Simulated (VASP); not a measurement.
# LiGeN (P1) in VASP: notebook

The runs below take LiGeN through single point, relaxation of cell and atoms, with PBE.

Program: VASP 6.6.1. These are calculated values, not measurements. Logs are shortened: lines on timing, memory, paths and dates and some standing lists are left out, and cuts for length are marked.

## 1. The crystal as given

The typed cell holds 12 atoms: a = 6.040 Å, b = 3.021 Å, c = 9.783 Å, α = 81.13°, β = 89.44°, γ = 60.01°.

The cell was built by a generator and needn't be a form met in nature.

## 2. Single point, PBE

INCAR reads:

```
SYSTEM = LiGeN
PREC = Normal
ENCUT = 520
EDIFF = 1E-5
ISMEAR = 0
SIGMA = 0.05
LREAL = Auto
LASPH = .TRUE.
NELM = 80
ALGO = Fast
ISIF = 2
LWAVE = .FALSE.
LCHARG = .FALSE.
GGA = PE
KPAR = 4
```

KPOINTS reads:

```
Automatic mesh
0
G
  4 7 2
  0 0 0
```

POSCAR reads:

```
LiGeN
1.0
    6.0401320000      0.0000000000      0.0000000000
    1.5099860000      2.6164000000      0.0000000000
    0.0963990000      1.6869490000      9.6361600000
Li Ge N
4 4 4
Direct
    0.3271940000      0.9176740000      0.5062380000
    0.8271940000      0.9176740000      0.5062380000
    0.0654035000      0.9431640000      0.9969280000
    0.5654035000      0.9431640000      0.9969280000
    0.1266690000      0.7353860000      0.2728490000
    0.6266690000      0.7353860000      0.2728490000
    0.1984740000      0.4261560000      0.7641040000
    0.6984740000      0.4261560000      0.7641040000
    0.4751125000      0.3347330000      0.3776380000
    0.9751125000      0.3347330000      0.3776380000
    0.3804805000      0.6915940000      0.8694990000
    0.8804805000      0.6915940000      0.8694990000
```

Potentials or basis: VASP PAW PBE potentials, release 64 (Li_sv, Ge_d, N).

Started as:

```sh
$ cat potpaw_PBE.64/Li_sv/POTCAR potpaw_PBE.64/Ge_d/POTCAR potpaw_PBE.64/N/POTCAR > POTCAR
$ mpirun -np 4 vasp_std > vasp.out
```

OUTCAR:

```text
SYSTEM = LiGeN
   PREC = Normal
   ENCUT = 520
   EDIFF = 1E-5
   ISMEAR = 0
   LREAL = Auto
   LASPH = .TRUE.
   NELM = 80
   ISIF = 2
   GGA = PE

 ion  position               nearest neighbor table
   1  0.327  0.918  0.506-   9 2.14  10 2.14   9 2.14
   2  0.827  0.918  0.506-  10 2.14   9 2.14  10 2.14
   3  0.065  0.943  0.997-  12 2.13  12 2.13  11 2.13   5 2.66
   4  0.565  0.943  0.997-  11 2.13  11 2.13  12 2.13   6 2.66
   5  0.127  0.735  0.273-   9 2.01  10 2.01  10 2.02   3 2.66
   6  0.627  0.735  0.273-  10 2.01   9 2.01   9 2.02   4 2.66
   7  0.198  0.426  0.764-  12 2.02  11 2.02  11 2.02
   8  0.698  0.426  0.764-  11 2.02  12 2.02  12 2.02
   9  0.475  0.335  0.378-   5 2.01   6 2.01   6 2.02   1 2.14   2 2.14   1 2.14
  10  0.975  0.335  0.378-   6 2.01   5 2.01   5 2.02   2 2.14   1 2.14   2 2.14
  11  0.380  0.692  0.869-   8 2.02   7 2.02   7 2.02   4 2.13   4 2.13   3 2.13
  12  0.880  0.692  0.869-   7 2.02   8 2.02   8 2.02   3 2.13   3 2.13   4 2.13

  LATTYP: Found a triclinic cell.
 ALAT       =     9.7831829811
 B/A-ratio  =     0.3087810906
 C/A-ratio  =     0.5347361477
 COS(alpha) =     0.0003222042
 COS(beta)  =     0.0777068259
 COS(gamma) =     0.1542718176

  Lattice vectors:

 A1 = (   0.0963990000,   1.6869490000,   9.6361600000)
 A2 = (   1.5099860000,   2.6164000000,   0.0000000000)
 A3 = (  -4.5301460000,   2.6164000000,   0.0000000000)

Analysis of symmetry for initial positions (statically):
=====================================================================
 Subroutine PRICEL returns following result:

  LATTYP: Found a triclinic cell.
 ALAT       =     3.0200660000
 B/A-ratio  =     1.0002635406
 C/A-ratio  =     3.3808036006
 COS(alpha) =     0.0000312178
 COS(beta)  =     0.2863462695
 COS(gamma) =     0.4998527059

  Lattice vectors:

 A1 = (  -3.0200660000,   0.0000000000,   0.0000000000)
 A2 = (  -1.5099860000,  -2.6164000000,   0.0000000000)
 A3 = (  -2.9236670000,   1.6869490000,   9.6361600000)

   2 primitive cells build up your supercell.

 Routine SETGRP: Setting up the symmetry group for a
 triclinic supercell.

 Subroutine GETGRP returns: Found  1 space group operations
 (whereof  1 operations were pure point group operations)
 out of a pool of  2 trial point group operations.

The static configuration has the point symmetry C_1 .

Analysis of symmetry for dynamics (positions and initial velocities):
=====================================================================
 Subroutine PRICEL returns following result:

  LATTYP: Found a triclinic cell.
 ALAT       =     3.0200660000
 B/A-ratio  =     1.0002635406
 C/A-ratio  =     3.3808036006
 COS(alpha) =     0.0000312178
 COS(beta)  =     0.2863462695
 COS(gamma) =     0.4998527059

  Lattice vectors:

 A1 = (  -3.0200660000,   0.0000000000,   0.0000000000)
 A2 = (  -1.5099860000,  -2.6164000000,   0.0000000000)
 A3 = (  -2.9236670000,   1.6869490000,   9.6361600000)

   2 primitive cells build up your supercell.

 Routine SETGRP: Setting up the symmetry group for a
 triclinic supercell.

 Subroutine GETGRP returns: Found  1 space group operations
 (whereof  1 operations were pure point group operations)
 out of a pool of  2 trial point group operations.

The dynamic configuration has the point symmetry C_1 .

 Subroutine INISYM returns: Found  1 space group operations
 (whereof  1 operations are pure point group operations),
 and found     2 'primitive' translations

----------------------------------------------------------------------------------------

                                     Primitive cell

  volume of cell :      76.1421

  direct lattice vectors                    reciprocal lattice vectors
    -3.020066000  0.000000000  0.000000000    -0.331118591  0.191096330 -0.133917480
    -1.509986000 -2.616400000  0.000000000     0.000000000 -0.382204556  0.066910428
    -2.923667000  1.686949000  9.636160000     0.000000000  0.000000000  0.103775778

  length of vectors
     3.020066000  3.020861910 10.210250007     0.405081745  0.388017175  0.103775778

  position of ions in fractional coordinates (direct lattice)
     0.839374000  0.082326000  0.506238000
     0.872265000  0.056836000  0.996928000
     0.473813000  0.264614000  0.272849000
     0.838948000  0.573844000  0.764104000
     0.672137000  0.665267000  0.377638000
     0.369540000  0.308406000  0.869499000

  ion indices of the primitive-cell ions
   primitive index   ion index
                 1           1
                 2           4
                 3           5
                 4           7
                 5           9
                 6          11

----------------------------------------------------------------------------------------

 KPOINTS: Automatic mesh

Automatic generation of k-mesh.
 Grid dimensions read from file:
 generate k-points for:    4    7    2

 Generating k-lattice:

  Cartesian coordinates                     Fractional coordinates (reciprocal lattice)
     0.041389824 -0.023887041  0.003767713     0.250000000  0.000000000  0.000000000
     0.000000000  0.054600651 -0.009558633     0.000000000  0.142857143 -0.000000000
     0.000000000  0.000000000  0.051887889     0.000000000  0.000000000  0.500000000

  Length of vectors
     0.047936457  0.055431025  0.051887889

  Shift w.r.t. Gamma in fractional coordinates (k-lattice)
     0.000000000  0.000000000  0.000000000

 Subroutine IBZKPT returns following result:
 ===========================================

 Found     30 irreducible k-points:

 Following reciprocal coordinates:
            Coordinates               Weight
  0.000000  0.000000  0.000000      1.000000
  0.250000  0.000000  0.000000      2.000000
  0.500000  0.000000  0.000000      1.000000
  0.000000  0.142857  0.000000      2.000000
  0.250000  0.142857 -0.000000      2.000000
  0.500000  0.142857 -0.000000      2.000000
[... 16 lines left out ...]
  0.000000  0.285714  0.500000      2.000000
  0.250000  0.285714  0.500000      2.000000
 [... further k-points ...]
   k-points           NKPTS =     30   k-points in BZ     NKDIM =     30   number of bands    NBANDS=     52
   number of dos      NEDOS =    301   number of ions     NIONS =     12
   total plane-waves  NPLWV =  36288
   dimension x,y,z NGX =    36 NGY =   18 NGZ =   56
   dimension x,y,z NGXF=    72 NGYF=   36 NGZF=  112
   ions per type =               4   4   4
   NGX,Y,Z   is equivalent  to a cutoff of   9.91,  9.91,  9.52 a.u.
   NGXF,Y,Z  is equivalent  to a cutoff of  19.82, 19.81, 19.03 a.u.
 SYSTEM =  LiGeN
   PREC   = normal    normal or accurate (medium, high low for compatibility)
   ISTART =      0    job   : 0-new  1-cont  2-samecut
   ICHARG =      2    charge: 1-file 2-atom 10-const
   ISPIN  =      1    spin polarized calculation?
   LNONCOLLINEAR =      F non collinear calculations
   LSORBIT =      F    spin-orbit coupling
   LASPH  =      T    aspherical Exc in radial PAW
   ENCUT  =  520.0 eV  38.22 Ry    6.18 a.u.  11.23  5.62 18.19*2*pi/ulx,y,z
   NELM   =     80;   NELMIN=  2; NELMDL= -5     # of ELM steps
   EDIFF  = 0.1E-04   stopping-criterion for ELM
   LREAL  =      T    real-space projection
   EDIFFG = 0.1E-03   stopping-criterion for IOM
   NSW    =      0    number of steps for IOM
   IBRION =     -1    ionic relax: 0-MD 1-quasi-New 2-CG
   NFREE  =      0    steps in history (QN), initial steepest desc. (CG)
   ISIF   =      2    stress and relaxation
   ISYM   =      2    0-nonsym 1-usesym 2-fastsym
   POTIM  = 0.5000    time-step for ionic-motion
   TEBEG  =    0.0;   TEEND  =   0.0 temperature during run
   PSTRESS=    0.0 pullay stress
   NELECT =      88.0000    total number of electrons
   NUPDOWN=      -1.0000    fix difference up-down
   EMIN   =  10.00;   EMAX   =-10.00  energy-range for DOS
   EFERMI =   0.00;   METHOD = LEGACY
   ISMEAR =     0;   SIGMA  =   0.05  broadening in eV -4-tet -1-fermi 0-gaus
   EFERMI_NEDOS =   21; number of points for ismear=-14 and -15
   IALGO  =     68    algorithm
   IMIX   =      4    mixing-type and parameters
     AMIX     =   0.40;   BMIX     =  1.00
     AMIX_MAG =   1.60;   BMIX_MAG =  1.00
  volume/ion in A,a.u.               =      12.69        85.64
  Fermi-wavevector in a.u.,A,eV,Ry     =   1.363591  2.576814 25.298415  1.859381
  Thomas-Fermi vector in A             =   2.489981
   LORBIT       =      0    0 simple, 1 ext, 2 COOP (PROOUT), +10 PAW based schemes
   GGA     = PE    functional components
   LHFCALC =     F    Hartree Fock is set to
   AEXX    =    0.0000 exact exchange contribution
   IVDW    =     0    specifies the selected vdW correction
   LEPSILON=     F    determine dielectric tensor
   LRPA    =     F    only Hartree local field effects (RPA)
 non-spin polarized calculation
 RMM-DIIS sequential band-by-band and
 Gauss-broadening in eV      SIGMA  =   0.05
  energy-cutoff  :      520.00
  volume of cell :      152.28
 maximum number of plane-waves:      4122
   NGX = 23   NGY = 11   NGZ = 37

 number of electron      88.0000063 magnetization

 Free energy of the ion-electron system (eV)
  ---------------------------------------------------
  ext. energy  EPLUGINS =         0.00000000
  ---------------------------------------------------
  free energy    TOTEN  =       -62.66133510 eV

  energy without entropy =      -62.66133510  energy(sigma->0) =      -62.66133510

 E-fermi :   4.5206     XC(G=0): -10.2226

 val. band max:        4.2706494983   @ k =   0.5000   0.1429  -0.0000
 cond. band min:       5.6204736285   @ k =   0.0000   0.0000   0.0000
 fundamental gap:      1.3498241301
 Fermi energy:         4.5205740657

 k-point     1 :       0.0000    0.0000    0.0000
  band No.  band energies     occupation
      1     -40.7862      2.00000
      2     -40.7702      2.00000
      3     -40.7625      2.00000
      4     -40.7464      2.00000
      5     -19.8784      2.00000
      6     -19.8186      2.00000
[... 44 lines left out ...]
     51       9.9706      0.00000
     52      10.9709      0.00000
[... 1263 lines left out ...]
     51       9.6170      0.00000
     52      10.0272      0.00000

 [... further k-points ...]

------------------------ aborting loop because EDIFF is reached ----------------------------------------

  FORCE on cell =-STRESS in cart. coord.  units (eV):
  Direction    XX          YY          ZZ          XY          YZ          ZX
  --------------------------------------------------------------------------------------
  -------------------------------------------------------------------------------------
  Total       -0.1174383     -0.1606811     -0.2426934      0.0228905     -0.0031416     -0.0361031
  in kB       -1.2355658     -1.6905218     -2.5533715      0.2408302     -0.0330526     -0.3798401
  external PRESSURE =      -1.8264864 kB  Pullay stress =       0.0000000 kB

 VOLUME and BASIS-vectors are now :
 -----------------------------------------------------------------------------
  energy-cutoff  :      520.00
  volume of cell :      152.28
      direct lattice vectors                 reciprocal lattice vectors
     6.040132000  0.000000000  0.000000000     0.165559296 -0.095548165  0.015070851
     1.509986000  2.616400000  0.000000000     0.000000000  0.382204556 -0.066910428
     0.096399000  1.686949000  9.636160000     0.000000000  0.000000000  0.103775778

 POSITION                                       TOTAL-FORCE (eV/Angst)
 -----------------------------------------------------------------------------------
      3.41077      3.25500      4.87819         0.001155      0.003420     -0.017158
      6.43084      3.25500      4.87819         0.001155      0.003420     -0.017158
      1.91531      4.14946      9.60656        -0.004356     -0.007930      0.010580
      4.93538      4.14946      9.60656        -0.004356     -0.007930      0.010580
      1.90182      2.38435      2.62922         0.003885     -0.000296      0.001970
      4.92189      2.38435      2.62922         0.003885     -0.000296      0.001970
      1.91596      2.40400      7.36303         0.000484      0.000073     -0.003986
      4.93602      2.40400      7.36303         0.000484      0.000073     -0.003986
      3.41159      1.51285      3.63898        -0.003486      0.002861      0.002401
      6.43165      1.51285      3.63898        -0.003486      0.002861      0.002401
      3.42627      3.27629      8.37863         0.002317      0.001871      0.006194
      6.44633      3.27629      8.37863         0.002317      0.001871      0.006194
 -----------------------------------------------------------------------------------
    total drift:                               -0.010221     -0.016840     -0.004348

  FREE ENERGIE OF THE ION-ELECTRON SYSTEM (eV)
  ---------------------------------------------------
  free  energy   TOTEN  =       -62.6613350988 eV

  energy  without entropy=      -62.6613350988  energy(sigma->0) =      -62.66133510
```

Wall time 4 min (4 MPI ranks of AMD EPYC 7R13 (Zen 3), shared host); peak memory 0.27 GiB.

Results:

| Quantity | Value |
| --- | --- |
| Free energy | -62.6613 eV |
| Largest force | 0.018 eV/Å |
| Band gap on the k mesh | 1.35 eV |

Forces on the atoms (eV/Å):
```
Li   0.001  0.003 -0.017
Li   0.001  0.003 -0.017
Li  -0.004 -0.008  0.011
Li  -0.004 -0.008  0.011
Ge   0.004  0.000  0.002
Ge   0.004  0.000  0.002
Ge   0.000  0.000 -0.004
Ge   0.000  0.000 -0.004
N   -0.003  0.003  0.002
N   -0.003  0.003  0.002
N    0.002  0.002  0.006
N    0.002  0.002  0.006
```

Caveat: the cutoff is under 1.25 times the usual one of these potentials, so pressure, stress and relaxed cells hold a basis-set (Pulay) error; an odd mesh through Γ misses points on the zone boundary, where band edges often lie.

(Continued in part 2 of 2.)
